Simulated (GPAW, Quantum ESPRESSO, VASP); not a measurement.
## InSe (C2/m, 4 atoms in the cell) computed with different codes at matched settings

Self-consistent single point, at a second geometry (lattice scaled by 0.98). First geometry:

```yaml
crystal:
  lattice:
    - [5.82639, -2.05465, 0.00000]
    - [5.82639, 2.05465, 0.00000]
    - [-1.72323, 0.00000, 4.77135]
  atoms:
    - { symbol: In, position: [0.11180, 0.11180, 0.95316] }
    - { symbol: In, position: [0.88820, 0.88820, 0.04684] }
    - { symbol: Se, position: [0.33907, 0.33907, 0.33104] }
    - { symbol: Se, position: [0.66093, 0.66093, 0.66896] }
```

Shared settings, as Quantum ESPRESSO writes them: occupations = fixed; K_POINTS = automatic 5 5 4 0 0 0. Potentials and cutoffs stand in the table.

```
code                                                              model  ΔF from the first geometry (meV/atom)  pressure (GPa)  largest force (eV/Å)  gap on the mesh (eV)  cutoff
----------------  -----------------------------------------------------  -------------------------------------  --------------  --------------------  --------------------  ------
VASP                         PBEsol, VASP's PBE PAW potentials (set 64)                                    5.7            2.08                 0.589                 1.131  300 eV
Quantum ESPRESSO   PBEsol, GBRV 1.5 ultrasoft (PBESOL) pseudopotentials                                    4.1            1.58                 0.563                 1.130   40 Ry
GPAW              PBEsol, GPAW PAW datasets PBEsol (made by gpaw-setup)                                    2.5            1.84                 0.528                 1.141  550 eV
```

For Quantum ESPRESSO (by 0.4 GPa) the energy change implies a higher mean pressure, against the two pressures, than for the other programs: a sign of finite-basis (Pulay) stress.

Size of the force on each atom (eV/Å): Sizes of forces hide their directions.

| code | In1 | In2 | Se3 | Se4 |
|---|---|---|---|---|
| VASP | 0.285 | 0.285 | 0.589 | 0.589 |
| Quantum ESPRESSO | 0.270 | 0.270 | 0.563 | 0.563 |
| GPAW | 0.281 | 0.281 | 0.528 | 0.528 |

Gaps are read on the mesh.

The spread over the programs that give each value: ΔF from the first geometry within 3.2 meV/atom; pressure within 0.50 GPa; largest force within 0.061 eV/Å; gap on the mesh within 0.011 eV.

VASP's run is marked for a possible Pulay error in its stress at this cutoff; no cutoff test was made.

VASP ran the fixed occupations as a Gaussian smearing of 0.01 eV.

The starting cell comes from a database of computed structures (which also holds hypothetical and non-ambient phases and stackings), without a prior relaxation at this level. For this run, on top of that: lattice scaled by 0.98.

Left out of this page: unnamed code, ABINIT, CP2K, Elk, FLEUR and SIESTA (not drawn, or without a comparable value).
